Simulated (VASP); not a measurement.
```
CELL_PARAMETERS angstrom
      4.59545     0.00000     0.00000
      0.00000     4.59545     0.00000
      0.00000     0.00000     4.59545
ATOMIC_POSITIONS crystal
  Cs 0.00000 0.00000 0.00000
  Hg 0.50000 0.50000 0.50000
  F  0.00000 0.50000 0.50000
  F  0.50000 0.00000 0.50000
  F  0.50000 0.50000 0.00000
```

These are PBE GGA, VASP's PBE PAW potentials (set 64) (plane waves; VASP) values and carry that method's errors. Numerical set-up: 520 eV cut-off, 5×5×5 Γ-centred mesh, Gaussian smearing of 0.050 eV, potentials Cs_sv Hg F.

Q: What does the run give for the energy per atom (σ→0), pressure?

A: 
```yaml
energy per atom (σ→0): -3.267 eV/atom
pressure: 2.80 GPa
```

Total energies compare only between runs with the same potentials, cut-off and functional.

The structure comes from a computed database's CsHgF3 entry (Pm-3m); how it stands against other phases isn't given here. The cell was not relaxed at this level.
